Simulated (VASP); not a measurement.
These are PBE GGA with spin-orbit coupling, VASP's PBE PAW potentials (set 64) (plane waves; VASP) values and carry that method's errors.

VASP ran on this input.

**KPOINTS_OPT**
```
k-points along high-symmetry lines
8
Line-mode
Reciprocal
  0.000000   0.000000   0.000000 ! GAMMA
  0.500000   0.000000   0.500000 ! X

  0.500000   0.000000   0.500000 ! X
  0.625000   0.250000   0.625000 ! U

  0.375000   0.375000   0.750000 ! K
  0.000000   0.000000   0.000000 ! GAMMA

  0.000000   0.000000   0.000000 ! GAMMA
  0.500000   0.500000   0.500000 ! L

  0.500000   0.500000   0.500000 ! L
  0.500000   0.250000   0.750000 ! W

  0.500000   0.250000   0.750000 ! W
  0.500000   0.000000   0.500000 ! X
```

POSCAR:
```
Mg2Ge
6.4069930
  0.0000000000   0.5000000341   0.5000000341
  0.5000000341   0.0000000000   0.5000000341
  0.5000000341   0.5000000341   0.0000000000
Mg Ge
2 1
Direct
  0.2500000000   0.2500000000   0.2500000000
  0.7500000000   0.7500000000   0.7500000000
  1.0000000000   0.0000000000   1.0000000000
```

**INCAR**
```
SYSTEM=Mg2Ge
PREC=Accurate; ENCUT=400; LREAL=.FALSE.
LASPH=.TRUE.
EDIFF=1E-6; NELM=100; ALGO=Normal
LMAXMIX=4
ISMEAR=0; SIGMA=0.05
GGA=PE; GGA_COMPAT=.FALSE.
MAGMOM=9*0; LSORBIT=.TRUE.
LWAVE=.FALSE.; LCHARG=.FALSE.
```

**KPOINTS**
```
Automatic
0
gamma
  6 6 6
```

POTCAR, in this order: Mg Ge_d (PBE.64 set). Program: vasp_ncl.

What VASP printed:

File OUTCAR:
```
 ion  position               nearest neighbor table
   1  0.250  0.250  0.250-   3 2.77   3 2.77   3 2.77   3 2.77   2 3.20   2 3.20   2 3.20   2 3.20
                             2 3.20   2 3.20
   2  0.750  0.750  0.750-   3 2.77   3 2.77   3 2.77   3 2.77   1 3.20   1 3.20   1 3.20   1 3.20
                             1 3.20   1 3.20
   3  0.000  0.000  0.000-   2 2.77   2 2.77   2 2.77   1 2.77   2 2.77   1 2.77   1 2.77   1 2.77
  LATTYP: Found a face centered cubic cell.
 ALAT       =     6.4069934368
 Subroutine PRICEL returns:
 Original cell was already a primitive cell.
 Subroutine GETGRP returns: Found 48 space group operations
The static configuration has the point symmetry O_h .
The dynamic configuration has the point symmetry O_h .
The overall configuration has the point symmetry O_h .
 Subroutine INISYM returns: Found 48 space group operations
 Subroutine IBZKPT returns following result:
 Found     16 irreducible k-points:

 Following reciprocal coordinates:
            Coordinates               Weight
  0.000000  0.000000  0.000000      1.000000
  0.166667  0.000000  0.000000      8.000000
  0.333333  0.000000  0.000000      8.000000
  0.500000  0.000000  0.000000      4.000000
  0.166667  0.166667  0.000000      6.000000
  0.333333  0.166667  0.000000     24.000000
  0.500000  0.166667  0.000000     24.000000
 -0.333333  0.166667  0.000000     24.000000
 -0.166667  0.166667  0.000000     12.000000
  0.333333  0.333333  0.000000      6.000000
  0.500000  0.333333  0.000000     24.000000
 -0.333333  0.333333  0.000000     12.000000
  0.500000  0.500000  0.000000      3.000000
  0.500000  0.333333  0.166667     24.000000
 -0.333333  0.333333  0.166667     24.000000
 -0.333333  0.500000  0.166667     12.000000
   k-points           NKPTS =     16   k-points in BZ     NKDIM =     16   number of bands    NBANDS=     26
   number of dos      NEDOS =    301   number of ions     NIONS =      3
   total plane-waves  NPLWV =  27000
   dimension x,y,z NGX =    30 NGY =   30 NGZ =   30
   dimension x,y,z NGXF=    60 NGYF=   60 NGZF=   60
   ions per type =               2   1
   PREC   = accura    normal or accurate (medium, high low for compatibility)
   ISTART =      0    job   : 0-new  1-cont  2-samecut
   ICHARG =      2    charge: 1-file 2-atom 10-const
   ISPIN  =      1    spin polarized calculation?
   LNONCOLLINEAR =      T non collinear calculations
   LSORBIT =      T    spin-orbit coupling
   INIWAV =      1    electr: 0-lowe 1-rand  2-diag
   ENCUT  =  400.0 eV  29.40 Ry    5.42 a.u.   7.39  7.39  7.39*2*pi/ulx,y,z
   NELM   =    100;   NELMIN=  2; NELMDL= -5     # of ELM steps
   EDIFF  = 0.1E-05   stopping-criterion for ELM
   LREAL  =      F    real-space projection
   NLSPLINE    = F    spline interpolate recip. space projectors
   LMAXMIX     =    4 max onsite mixed and CHGCAR
   VOSKOWN=      0    Vosko Wilk Nusair interpolation
   EDIFFG = 0.1E-04   stopping-criterion for IOM
   NSW    =      0    number of steps for IOM
   NBLOCK =      1;   KBLOCK =      1    inner block; outer block
   IBRION =     -1    ionic relax: 0-MD 1-quasi-New 2-CG
   NFREE  =      0    steps in history (QN), initial steepest desc. (CG)
   ISIF   =      2    stress and relaxation
   ISYM   =      2    0-nonsym 1-usesym 2-fastsym
   TEIN   =    0.0    initial temperature
   TEBEG  =    0.0;   TEEND  =   0.0 temperature during run
   SMASS  =  -3.00    Nose mass-parameter (am)
   PSTRESS=    0.0 pullay stress
   NELECT =      18.0000    total number of electrons
   EFERMI =   0.00;   METHOD = LEGACY
   ISMEAR =     0;   SIGMA  =   0.05  broadening in eV -4-tet -1-fermi 0-gaus
   IALGO  =     38    algorithm
   LDIAG  =      T    sub-space diagonalisation (order eigenvalues)
   IMIX   =      4    mixing-type and parameters
     AMIX     =   0.40;   BMIX     =  1.00
     AMIX_MAG =   1.60;   BMIX_MAG =  1.00
...
```

**OSZICAR**
```
       N       E                     dE             d eps       ncg     rms          rms(c)
DAV:   1     0.106215828217E+03    0.10622E+03   -0.75604E+03   988   0.205E+03
DAV:   2     0.852237229082E+01   -0.97693E+02   -0.94569E+02   872   0.496E+02
DAV:   3    -0.818694884012E+01   -0.16709E+02   -0.16518E+02  1008   0.136E+02
DAV:   4    -0.882028163139E+01   -0.63333E+00   -0.63269E+00  1020   0.295E+01
DAV:   5    -0.883348781752E+01   -0.13206E-01   -0.13204E-01  1004   0.444E+00    0.325E+00
DAV:   6    -0.842687268908E+01    0.40662E+00   -0.54841E-01   994   0.438E+00    0.170E+00
DAV:   7    -0.834418852283E+01    0.82684E-01   -0.28991E-01   978   0.382E+00    0.552E-01
DAV:   8    -0.834508276290E+01   -0.89424E-03   -0.19985E-02  1018   0.222E+00    0.310E-01
DAV:   9    -0.834521114295E+01   -0.12838E-03   -0.51038E-04   972   0.289E-01    0.977E-02
DAV:  10    -0.834518680055E+01    0.24342E-04   -0.74878E-04  1032   0.480E-01    0.217E-02
DAV:  11    -0.834520388644E+01   -0.17086E-04   -0.18291E-04   954   0.104E-01    0.157E-02
DAV:  12    -0.834519474059E+01    0.91458E-05   -0.39181E-05   966   0.426E-02    0.255E-03
DAV:  13    -0.834519504934E+01   -0.30875E-06   -0.25420E-06   822   0.151E-02
   1 F= -.83451950E+01 E0= -.83450435E+01  d E =-.303060E-03  mag=     0.0000    -0.0000     0.0000
       N       E                     dE             ncg
       N       E                     dE             ncg
       N       E                     dE             ncg
```

**OUTCAR**
```
------------------------ aborting loop because EDIFF is reached ----------------------------------------
  FORCE on cell =-STRESS in cart. coord.  units (eV):
  Direction    XX          YY          ZZ          XY          YZ          ZX
  --------------------------------------------------------------------------------------
  Total       -0.0111671     -0.0111671     -0.0111671      0.0000000     -0.0000000      0.0000000
  in kB       -0.2721111     -0.2721111     -0.2721111      0.0000000     -0.0000000      0.0000000
  external PRESSURE =      -0.2721111 kB  Pullay stress =       0.0000000 kB
  volume of cell :       65.75
      direct lattice vectors                 reciprocal lattice vectors
     0.000000000  3.203496718  3.203496718    -0.156079448  0.156079448  0.156079448
     3.203496718  0.000000000  3.203496718     0.156079448 -0.156079448  0.156079448
     3.203496718  3.203496718  0.000000000     0.156079448  0.156079448 -0.156079448
  FREE ENERGIE OF THE ION-ELECTRON SYSTEM (eV)
  ---------------------------------------------------
  free  energy   TOTEN  =        -8.3451950493 eV

  energy  without entropy=       -8.3448919895  energy(sigma->0) =       -8.34504352

 Ion:    1  E_soc:     -0.0000593

 Ion:    2  E_soc:     -0.0000593

 Ion:    3  E_soc:     -0.0185103
```
(Selected blocks of OUTCAR.)

The compound is Mg2Ge in the antifluorite structure. It was relaxed first.
